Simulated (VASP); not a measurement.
Computed with r2SCAN meta-GGA, VASP's PBE PAW potentials (set 64) (plane waves; VASP).

Input for VASP

**KPOINTS**
```
Automatic mesh
0
Gamma
6 6 6
0 0 0
```

INCAR:
```
SYSTEM = Sc3InN
PREC = Accurate
ENCUT = 520
EDIFF = 1E-6
NELM = 100
ALGO = Normal
LREAL = .FALSE.
LASPH = .TRUE.
ISMEAR = 1
SIGMA = 0.1
LMAXMIX = 4
LWAVE = .FALSE.
LCHARG = .FALSE.
ISIF = 2
METAGGA = R2SCAN
LMIXTAU = .TRUE.
```

### POSCAR
```
Sc3InN
8.928920
  0.5000000000   0.0000000000   0.0000000000
  0.0000000000   0.5000000000   0.0000000000
  0.0000000000   0.0000000000   0.5000000000
Sc In N
3 1 1
direct
  0.5000000000   0.5000000000   0.0000000000
  0.0000000000   0.5000000000   0.5000000000
  0.5000000000   0.0000000000   0.5000000000
  0.0000000000   0.0000000000   0.0000000000
  0.5000000000   0.5000000000   0.5000000000
```

POTCAR, in this order: Sc_sv In_d N (PBE.64 set). Program: vasp_std.

The resulting files:

**OSZICAR**
```
       N       E                     dE             d eps       ncg     rms          rms(c)
DAV:   1     0.933529763031E+03    0.93353E+03   -0.23784E+04  1200   0.205E+03
DAV:   2     0.290382150076E+02   -0.90449E+03   -0.89684E+03  1624   0.823E+02
DAV:   3    -0.829789681646E+02   -0.11202E+03   -0.11052E+03  1986   0.350E+02
DAV:   4    -0.906777641110E+02   -0.76988E+01   -0.76405E+01  1944   0.784E+01
DAV:   5    -0.909380945119E+02   -0.26033E+00   -0.25828E+00  1982   0.162E+01    0.210E+01
DAV:   6    -0.733811725131E+02    0.17557E+02   -0.43184E+01  1772   0.630E+01    0.620E+00
DAV:   7    -0.714234183960E+02    0.19578E+01   -0.29491E+00  1720   0.149E+01    0.329E+00
DAV:   8    -0.726498585129E+02   -0.12264E+01   -0.19706E+00  1296   0.105E+01    0.155E+00
DAV:   9    -0.720898265013E+02    0.56003E+00   -0.74990E-01  1318   0.767E+00    0.708E-01
DAV:  10    -0.722015848707E+02   -0.11176E+00   -0.15559E-01  1634   0.317E+00    0.390E-01
DAV:  11    -0.722080750878E+02   -0.64902E-02   -0.47537E-02  1536   0.213E+00    0.288E-01
DAV:  12    -0.722139245274E+02   -0.58494E-02   -0.12078E-02  1436   0.891E-01    0.157E-01
DAV:  13    -0.722209988384E+02   -0.70743E-02   -0.12225E-02  1356   0.733E-01    0.111E-01
DAV:  14    -0.722206773806E+02    0.32146E-03   -0.13788E-03  1620   0.411E-01    0.551E-02
DAV:  15    -0.722211697730E+02   -0.49239E-03   -0.13252E-03  1668   0.208E-01    0.292E-02
DAV:  16    -0.722212918381E+02   -0.12207E-03   -0.22723E-04  1708   0.134E-01    0.142E-02
DAV:  17    -0.722212747231E+02    0.17115E-04   -0.65999E-05  1612   0.491E-02    0.105E-02
DAV:  18    -0.722213125288E+02   -0.37806E-04   -0.28593E-05  1524   0.407E-02    0.626E-03
DAV:  19    -0.722213197133E+02   -0.71845E-05   -0.71969E-06  1334   0.224E-02    0.290E-03
DAV:  20    -0.722213195237E+02    0.18956E-06   -0.84734E-07   868   0.121E-02
   1 F= -.72221320E+02 E0= -.72220867E+02  d E =-.135836E-02
```

**OUTCAR**
```
------------------------ aborting loop because EDIFF is reached ----------------------------------------
  FORCE on cell =-STRESS in cart. coord.  units (eV):
  Direction    XX          YY          ZZ          XY          YZ          ZX
  --------------------------------------------------------------------------------------
  Total       -0.0153006     -0.0153006     -0.0153006      0.0000000      0.0000000     -0.0000000
  in kB       -0.2754945     -0.2754945     -0.2754945      0.0000000      0.0000000     -0.0000000
  external PRESSURE =      -0.2754945 kB  Pullay stress =       0.0000000 kB
  volume of cell :       88.98
      direct lattice vectors                 reciprocal lattice vectors
     4.464460000  0.000000000  0.000000000     0.223991255  0.000000000  0.000000000
     0.000000000  4.464460000  0.000000000     0.000000000  0.223991255  0.000000000
     0.000000000  0.000000000  4.464460000     0.000000000  0.000000000  0.223991255
 POSITION                                       TOTAL-FORCE (eV/Angst)
 -----------------------------------------------------------------------------------
      2.23223      2.23223      0.00000         0.000000      0.000000      0.000000
      0.00000      2.23223      2.23223         0.000000      0.000000      0.000000
      2.23223      0.00000      2.23223         0.000000      0.000000      0.000000
      0.00000      0.00000      0.00000         0.000000      0.000000      0.000000
      2.23223      2.23223      2.23223         0.000000      0.000000      0.000000
 -----------------------------------------------------------------------------------
    total drift:                                0.000000      0.000000      0.000000
  FREE ENERGIE OF THE ION-ELECTRON SYSTEM (eV)
  ---------------------------------------------------
  free  energy   TOTEN  =       -72.2213195237 eV

  energy  without entropy=      -72.2199611629  energy(sigma->0) =      -72.22086674
```
(Selected blocks of OUTCAR.)

OUTCAR:
```
 val. band max:        6.5782032123   @ k =   0.3333   0.1667   0.0000

 cond. band min:       6.6314172134   @ k =   0.5000   0.1667   0.0000


 Fermi energy:         6.5948688473

 k-point     1 :       0.0000    0.0000    0.0000
  band No.  band energies     occupation
      1     -45.2857      2.00000
      2     -45.1879      2.00000
      3     -45.1879      2.00000
      4     -23.1411      2.00000
      5     -23.1411      2.00000
      6     -23.1411      2.00000
      7     -22.9055      2.00000
      8     -22.9055      2.00000
      9     -22.9055      2.00000
     10     -22.7438      2.00000
     11     -22.7438      2.00000
     12     -22.7438      2.00000
     13      -9.5087      2.00000
     14      -8.0893      2.00000
     15      -8.0893      2.00000
     16      -8.0873      2.00000
     17      -8.0873      2.00000
     18      -8.0873      2.00000
     19      -1.1770      2.00000
     20       3.1022      2.00000
     21       3.1022      2.00000
     22       3.1022      2.00000
     23       5.5906      2.00000
     24       5.5906      2.00000
     25       6.0092      2.00000
     26       6.0092      2.00000
     27       6.0092      2.00000
     28       7.8308     -0.00000
     29       7.8308     -0.00000
     30       7.8308     -0.00000

 k-point     2 :       0.1667    0.0000    0.0000
  band No.  band energies     occupation
      1     -45.2798      2.00000
      2     -45.1936      2.00000
      3     -45.1879      2.00000
      4     -23.1260      2.00000
      5     -23.1260      2.00000
      6     -23.1216      2.00000
      7     -22.9108      2.00000
      8     -22.9108      2.00000
      9     -22.9078      2.00000
     10     -22.7778      2.00000
     11     -22.7543      2.00000
     12     -22.7543      2.00000
     13      -9.4000      2.00000
     14      -8.0866      2.00000
     15      -8.0857      2.00000
     16      -8.0844      2.00000
     17      -8.0844      2.00000
     18      -8.0781      2.00000
...
```

Unless said otherwise, spin-orbit coupling is left out, though it shifts the bands of the heavy elements here.

The structure comes from a computed database's Sc3InN entry (Pm-3m); how it stands against other phases isn't given here. The cell was not relaxed at this level. The run is one of a series of settings (GGA removed, LMIXTAU = .TRUE., METAGGA = R2SCAN against the base run), some of them coarse on purpose. The electron count is odd and the run is not spin-polarised, which forces a metal.
